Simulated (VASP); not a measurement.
Calculation: PBE GGA, VASP's PBE PAW potentials (set 64) (plane waves; VASP 6.6.1).

VASP ran on this input.

File POSCAR:
```
CuCl(110) slab
1.0
  5.4224699100   0.0000000000   0.0000000000
  0.0000000000   3.8342655586   0.0000000000
  0.0000000000   0.0000000000  26.5373702854
Cu Cl
6 6
Cart
  4.7991520757   0.0000000000  17.1329954210
  3.2940237982   1.9171327793  16.2215315777
  5.3106544502   0.0000000000  14.5642402367
  2.5994194952   1.9171327793  11.9731300487
  0.5827888432   0.0000000000  10.3158387077
  2.0879171207   1.9171327793   9.4043748644
  1.5322366605   0.0000000000  16.1533077670
  4.1392569863   1.9171327793  18.3054264156
  1.2589381917   0.0000000000  12.4804318735
  3.9701731467   1.9171327793  14.0569384119
  1.4280220313   0.0000000000   8.2319438698
  4.2434716155   1.9171327793  10.3840625184
```

**INCAR**
```
ALGO = Normal
DIPOL = 0.5 0.5 0.5
EDIFF = 1E-6
ENCUT = 400
GGA = PE
IDIPOL = 3
ISMEAR = 0
LASPH = .True.
LCHARG = .False.
LDIPOL = .True.
LMAXMIX = 4
LORBIT = 11
LREAL = .False.
LVHAR = .True.
LWAVE = .False.
NELM = 100
NELMIN = 4
PREC = Normal
SIGMA = 0.05
SYSTEM = CuCl(110) slab
```

**KPOINTS**
```
Automatic mesh
0
Gamma
4 5 1
0 0 0
```

POTCAR, in this order: Cu Cl (PBE.64 set). Program: vasp_std. Read from the step before: WAVECAR.

Output of the run:

**OSZICAR**
```
       N       E                     dE             d eps       ncg     rms          rms(c)
DAV:   1    -0.383021200106E+02   -0.38302E+02   -0.53702E-04  1832   0.374E-01    0.472E-02
DAV:   2    -0.383020894978E+02    0.30513E-04   -0.37379E-04  1632   0.613E-01    0.240E-02
DAV:   3    -0.383020763984E+02    0.13099E-04   -0.89272E-05  1656   0.324E-01    0.965E-03
DAV:   4    -0.383020773292E+02   -0.93088E-06   -0.21794E-05  1928   0.455E-02    0.539E-03
DAV:   5    -0.383020773206E+02    0.86693E-08   -0.12539E-06   808   0.356E-02
   1 F= -.38302077E+02 E0= -.38302077E+02  d E =-.646779E-12
```

OUTCAR:
```
------------------------ aborting loop because EDIFF is reached ----------------------------------------
  FORCE on cell =-STRESS in cart. coord.  units (eV):
  Direction    XX          YY          ZZ          XY          YZ          ZX
  --------------------------------------------------------------------------------------
  Total       -2.0635054     -2.3409870     -0.9661151      0.0000000      0.0000000      0.0000000
  in kB       -5.9920988     -6.7978622     -2.8054481      0.0000000      0.0000000      0.0000000
  external PRESSURE =      -5.1984697 kB  Pullay stress =       0.0000000 kB
  volume of cell :      551.74
      direct lattice vectors                 reciprocal lattice vectors
     5.422469910  0.000000000  0.000000000     0.184417805  0.000000000  0.000000000
     0.000000000  3.834265559  0.000000000     0.000000000  0.260806140  0.000000000
     0.000000000  0.000000000 26.537370285     0.000000000  0.000000000  0.037682709
 POSITION                                       TOTAL-FORCE (eV/Angst)
 -----------------------------------------------------------------------------------
      4.79915      0.00000     17.13300         0.207542      0.000000      0.160106
      3.29402      1.91713     16.22153        -0.015135      0.000000      0.016666
      5.31065      0.00000     14.56424        -0.138453      0.000000      0.152939
      2.59942      1.91713     11.97313        -0.138453      0.000000     -0.152939
      0.58279      0.00000     10.31584        -0.015135      0.000000     -0.016666
      2.08792      1.91713      9.40437         0.207542      0.000000     -0.160106
      1.53224      0.00000     16.15331        -0.171271      0.000000      0.021183
      4.13926      1.91713     18.30543        -0.017123      0.000000     -0.227745
      1.25894      0.00000     12.48043         0.134441      0.000000      0.010851
      3.97017      1.91713     14.05694         0.134441      0.000000     -0.010851
      1.42802      0.00000      8.23194        -0.017123      0.000000      0.227745
      4.24347      1.91713     10.38406        -0.171271      0.000000     -0.021183
 -----------------------------------------------------------------------------------
    total drift:                               -0.016898      0.000000     -0.000091
  FREE ENERGIE OF THE ION-ELECTRON SYSTEM (eV)
  ---------------------------------------------------
  free  energy   TOTEN  =       -38.3020773206 eV

  energy  without entropy=      -38.3020773206  energy(sigma->0) =      -38.30207732

 total charge

# of ion       s       p       d       tot
------------------------------------------
    1        0.311   0.257   9.331   9.899
    2        0.314   0.265   9.307   9.886
    3        0.285   0.247   9.341   9.873
    4        0.285   0.247   9.341   9.873
    5        0.314   0.265   9.307   9.886
    6        0.311   0.257   9.331   9.899
    7        1.595   3.484   0.000   5.079
    8        1.595   3.480   0.000   5.075
    9        1.593   3.494   0.000   5.088
   10        1.593   3.494   0.000   5.088
   11        1.595   3.480   0.000   5.075
   12        1.595   3.484   0.000   5.079
--------------------------------------------------
tot         11.386  22.457  55.958  89.801
```
(Selected blocks of OUTCAR.)

The run did not end as a converged relaxation.

The cell is a thin slab with vacuum, built from CuCl (zinc blende): (110) face.
